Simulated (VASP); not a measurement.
These are MS2 meta-GGA, VASP's PBE PAW potentials (set 64) (plane waves; VASP) values and carry that method's errors.

VASP input:

**POSCAR**
```
GaN
1
    1.5912219442    -2.7560772157     0.0000000000
    1.5912219442     2.7560772157     0.0000000000
    0.0000000000     0.0000000000     5.1801024119
Ga N
2 2
Direct
  0.6666670000   0.3333330000   0.5000334008
  0.3333330000   0.6666670000   0.0000334008
  0.6666670000   0.3333330000   0.8769665992
  0.3333330000   0.6666670000   0.3769665992
```

INCAR:
```
# general
SYSTEM  = GaN
PREC    = Accurate
ENCUT   = 520
LREAL   = .FALSE.
LASPH   = .TRUE.

# electronic loop
EDIFF   = 1E-6
NELM    = 100
ALGO    = Normal
LMAXMIX = 4
LMIXTAU = .TRUE.

# smearing
ISMEAR  = 0
SIGMA   = 0.05

# functional
METAGGA = MS2

# ions
IBRION  = 2
NSW     = 60
ISIF    = 3
EDIFFG  = -0.02

# output
LWAVE   = .FALSE.
LCHARG  = .FALSE.
```

### KPOINTS
```
K-points
0
gamma
  7 7 4
```

POTCAR, in this order: Ga_d N (PBE.64 set). Program: vasp_std.

Question: What will the output report for the number of irreducible k-points (NKPTS), largest plane-wave count, number of space-group operations, FFT grid (NGX, NGY, NGZ)?

Answer: 
| Quantity | Value |
|---|---|
| number of irreducible k-points (NKPTS) | 24 |
| largest plane-wave count | 1237 |
| number of space-group operations | 12 |
| FFT grid (NGX, NGY, NGZ) | 24 × 24 × 40 |

The compound is GaN in the wurtzite structure. This run relaxes it. Symmetry was kept, so distortions that lower it aren't found. The start is the result of an earlier pass.
